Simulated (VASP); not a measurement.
All values below come from r2SCAN meta-GGA, VASP's PBE PAW potentials (set 64) (plane waves; VASP 6.6.1).

VASP input:

### INCAR
```
SYSTEM = Mn3Ge
PREC = Accurate; ENCUT = 400; LREAL = F
LASPH = T
EDIFF = 1E-6; NELM = 100; ALGO = Normal
LMAXMIX = 4; LMIXTAU = T
ISMEAR = 1; SIGMA = 0.1
METAGGA = R2SCAN
ISPIN = 2
IBRION = 2; NSW = 60; ISIF = 3
EDIFFG = -0.02
LWAVE = F; LCHARG = F; LORBIT = 10
```

KPOINTS:
```
Automatic mesh
0
Gamma
8 8 8
0 0 0
```

POSCAR:
```
Mn3Ge
1
    0.0000000000     2.8342055459     2.8342055459
    2.8342055459     0.0000000000     2.8342055459
    2.8342055459     2.8342055459     0.0000000000
Mn Ge
3 1
Direct
  0.2500000000   0.2500000000   0.2500000000
  0.7500000000   0.7500000000   0.7500000000
  0.5000000000   0.5000000000   0.5000000000
  0.0000000000   0.0000000000   0.0000000000
```

POTCAR, in this order: Mn_pv Ge_d (PBE.64 set). Program: vasp_std. The INCAR's line for the spin-polarised start is left out here.

The run has a spin-polarised start. It ends with the Mn moments parallel. Other spin orders were not tried in this run, and one may lie lower.

Problem. Predict the energy per atom (σ→0), cell moment, volume per atom, band gap (on the k-mesh).

Solution. 
- energy per atom (σ→0) = -14.440 eV/atom
- cell moment = 2.99 μB
- band gap (on the k-mesh) = none (metal, semimetal or under 0.01 eV)
- volume per atom = 11.31 Å³/atom

File OSZICAR:
```
...
DAV:   5    -0.577600905730E+02    0.17641E-02   -0.77283E-03  4412   0.718E-01    0.290E-01
DAV:   6    -0.577594843470E+02    0.60623E-03   -0.93317E-04  4732   0.249E-01    0.827E-02
DAV:   7    -0.577594317830E+02    0.52564E-04   -0.20567E-04  5060   0.181E-01    0.386E-02
DAV:   8    -0.577594241481E+02    0.76349E-05   -0.49875E-05  3956   0.739E-02    0.135E-02
DAV:   9    -0.577594293504E+02   -0.52023E-05   -0.44385E-06  3792   0.229E-02    0.666E-03
DAV:  10    -0.577594310642E+02   -0.17138E-05   -0.84994E-07  1994   0.937E-03    0.163E-03
DAV:  11    -0.577594313315E+02   -0.26725E-06   -0.10257E-07  1972   0.341E-03
   3 F= -.57759431E+02 E0= -.57760351E+02  d E =-.159805E-02  mag=     2.9925
```

The structure comes from a computed database's Mn3Ge entry (Fm-3m); how it stands against other phases isn't given here. This run relaxes it. Symmetry was kept, so distortions that lower it aren't found. The start is the result of an earlier pass.
